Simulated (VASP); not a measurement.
VASP runs on Hf (space group P6_3/mmc) share one base input (PBE GGA, plane waves, VASP's PBE PAW potentials (set 64)) and change the settings named in each case.

**INCAR**
```
ALGO  =  Normal   ! blocked Davidson
GGA  =  PE
EDIFF  =  1E-6
LREAL  =  .False.   ! projection in real space or not
NELM  =  100   ! most electronic steps
LCHARG  =  .False.
ISIF  =  2   ! forces and stress, cell fixed
LWAVE  =  .False.
LMAXMIX  =  6   ! l cut-off of mixed one-centre charges
SIGMA  =  0.136   ! width (eV)
ENCUT  =  300   ! plane-wave cut-off (eV)
SYSTEM  =  Hf
LASPH  =  .True.
ISMEAR  =  0
PREC  =  Accurate
```

KPOINTS:
```
Automatic mesh
0
Gamma
16 16 9
0 0 0
```

POSCAR:
```
Hf
1
    3.2201540000     0.0000000000     0.0000000000
   -1.6100770000     2.7887350000     0.0000000000
    0.0000000000     0.0000000000     5.0889320000
Hf
2
Direct
  0.3333330000   0.6666670000   0.2500000000
  0.6666670000   0.3333330000   0.7500000000
```

POTCAR, in this order: Hf_pv (PBE.64 set). Program: vasp_std.

| change | E (eV/atom) | P (GPa) | −TS (eV) |
|---|---|---|---|
| base run | -9.9194 | -2.22 | -0.0142 |
| GGA = PS | (withheld) | (withheld) | (withheld) |
| GGA_COMPAT = .FALSE., LNONCOLLINEAR = .TRUE., LSORBIT = .TRUE., MAGMOM = 0.0 0.0 0.0 0.0 0.0 0.0, program vasp_ncl | (withheld) | (withheld) | (withheld) |
| KPOINTS 3×3×2 Γ-centred mesh | -9.9476 | -2.55 | -0.0047 |

### Question
Complete the blanks.

### Answer

- GGA = PS, E (eV/atom): -10.4750
- GGA = PS, P (GPa): -6.45
- GGA = PS, −TS (eV): -0.0144
- GGA_COMPAT = .FALSE., LNONCOLLINEAR = .TRUE., LSORBIT = .TRUE., MAGMOM = 0.0 0.0 0.0 0.0 0.0 0.0, program vasp_ncl, E (eV/atom): -10.5987
- GGA_COMPAT = .FALSE., LNONCOLLINEAR = .TRUE., LSORBIT = .TRUE., MAGMOM = 0.0 0.0 0.0 0.0 0.0 0.0, program vasp_ncl, P (GPa): -2.52
- GGA_COMPAT = .FALSE., LNONCOLLINEAR = .TRUE., LSORBIT = .TRUE., MAGMOM = 0.0 0.0 0.0 0.0 0.0 0.0, program vasp_ncl, −TS (eV): -0.0146

Energies of different potentials or functionals have different zeros. At this cut-off the stress carries a Pulay error, which pulls relaxed volumes low.

The structure comes from a computed database's Hf entry; how it stands against other phases isn't given here. The cell was rescaled from that entry's and not relaxed at this level, so the pressures are not those of an equilibrium cell.
